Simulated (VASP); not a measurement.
Computed with PBEsol GGA, VASP's PBE PAW potentials (set 64) (plane waves; VASP).

The input files of a VASP run:

INCAR:
```
SYSTEM=Nb
PREC=Accurate; ENCUT=480; LREAL=.FALSE.
LASPH=.TRUE.
EDIFF=1E-7; NELM=100; ALGO=Normal
LMAXMIX=4
ISMEAR=1; SIGMA=0.1
GGA=PS
ISIF=2
LWAVE=.FALSE.; LCHARG=.FALSE.
```

### POSCAR
```
Nb
2.8572210
 -0.5801942870   0.5716199872   0.5801942870
  0.5630456874  -0.5716199872   0.5630456874
  0.5801942870   0.5716199872  -0.5801942870
Nb
1
direct
  0.0000000000   0.0000000000   0.0000000000
```

KPOINTS:
```
Automatic mesh
0
G
  14 14 14
```

POTCAR, in this order: Nb_sv (PBE.64 set). Program: vasp_std.

What VASP printed:

File OSZICAR:
```
       N       E                     dE             d eps       ncg     rms          rms(c)
DAV:   1     0.109144440711E+03    0.10914E+03   -0.72973E+03  8600   0.123E+03
DAV:   2    -0.654227946029E+01   -0.11569E+03   -0.11306E+03  9258   0.431E+02
DAV:   3    -0.111575714121E+02   -0.46153E+01   -0.43947E+01 12502   0.723E+01
DAV:   4    -0.114013025145E+02   -0.24373E+00   -0.24197E+00 12064   0.154E+01
DAV:   5    -0.114124441367E+02   -0.11142E-01   -0.11123E-01 13134   0.253E+00    0.780E+00
DAV:   6    -0.109939963595E+02    0.41845E+00   -0.80271E-01 13278   0.118E+01    0.275E+00
DAV:   7    -0.109425052095E+02    0.51491E-01   -0.24012E-01 13416   0.629E+00    0.936E-01
DAV:   8    -0.109465211270E+02   -0.40159E-02   -0.12846E-02  9826   0.170E+00    0.565E-02
DAV:   9    -0.109465498159E+02   -0.28689E-04   -0.96649E-04 14580   0.356E-01    0.401E-02
DAV:  10    -0.109465651433E+02   -0.15327E-04   -0.36287E-05 10296   0.898E-02    0.109E-02
DAV:  11    -0.109465586008E+02    0.65425E-05   -0.45206E-06 12248   0.337E-02    0.623E-03
DAV:  12    -0.109465583464E+02    0.25445E-06   -0.62885E-07  9428   0.158E-02    0.127E-03
DAV:  13    -0.109465582995E+02    0.46894E-07   -0.12046E-08  5050   0.146E-03
   1 F= -.10946558E+02 E0= -.10946604E+02  d E =0.136731E-03
```

### OUTCAR
```
------------------------ aborting loop because EDIFF is reached ----------------------------------------
  FORCE on cell =-STRESS in cart. coord.  units (eV):
  Direction    XX          YY          ZZ          XY          YZ          ZX
  --------------------------------------------------------------------------------------
  Total        0.0459876      0.0912823      0.0459876      0.0000000      0.0000000     -0.0097740
  in kB        4.2289762      8.3942400      4.2289762      0.0000000      0.0000000     -0.8988102
  external PRESSURE =       5.6173974 kB  Pullay stress =       0.0000000 kB
  volume of cell :       17.42
      direct lattice vectors                 reciprocal lattice vectors
    -1.657743301  1.633244631  1.657743301     0.004593120  0.306139075  0.306207971
     1.608745962 -1.633244631  1.608745962     0.310801091  0.000000000  0.310801091
     1.657743301  1.633244631 -1.657743301     0.306207971  0.306139075  0.004593120
 POSITION                                       TOTAL-FORCE (eV/Angst)
 -----------------------------------------------------------------------------------
      0.00000      0.00000      0.00000        -0.000000      0.000000      0.000000
 -----------------------------------------------------------------------------------
    total drift:                                0.000000     -0.000000      0.000000
  FREE ENERGIE OF THE ION-ELECTRON SYSTEM (eV)
  ---------------------------------------------------
  free  energy   TOTEN  =       -10.9465582995 eV

  energy  without entropy=      -10.9466950300  energy(sigma->0) =      -10.94660388
```
(Selected blocks of OUTCAR.)

The compound is Nb in the bcc structure. This cell was sheared on purpose, with an xz strain of -0.015. The ZX stress has the sign that would drive the shear further, though bcc Nb is stable against shear. Shear stresses of Nb depend strongly on k-mesh and smearing, so no elastic constant should be read from this single run.
